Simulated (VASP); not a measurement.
These are PBEsol GGA, VASP's PBE PAW potentials (set 64) (plane waves; VASP) values and carry that method's errors. For the first row: Run with 520 eV cut-off, 9×9×9 Γ-centred mesh, Gaussian smearing of 0.050 eV, potentials Be S.

```json
[
 {"system": "BeS (zinc blende)", "energy (eV/atom)": "-5.2822"},
 {"system": "Be atom", "energy (eV/atom)": "-0.0227"},
 {"system": "S atom", "energy (eV/atom)": "-1.0080"}
]
```

Atoms are spin-polarised in a large box without symmetry, with the spin fixed by Hund's rule, and may not be in the lowest state of each functional; no zero-point energy is added.

What is the cohesive energy per atom of BeS?

The references average (1×(-0.0227) + 1×(-1.0080))/2 = -0.5153 eV, so the cohesive energy is -0.5153 − (-5.2822) = 4.767 eV/atom. Measured: 4.360 eV/atom at 0 K with the solid's zero-point energy removed, to compare with the static lattice (as given by CRC Handbook of Chemistry and Physics, Standard Thermodynamic Properties of Chemical Substances; atomisation enthalpy at 298 K (4.330) less the gas atoms' H298-H0 (0.067), plus the solid's thermal (0.032) and zero-point (0.062) energy from a Debye model with theta = 636 K fitted to S(298) = 34 J/(mol K); atoms in their measured spin-orbit ground levels).
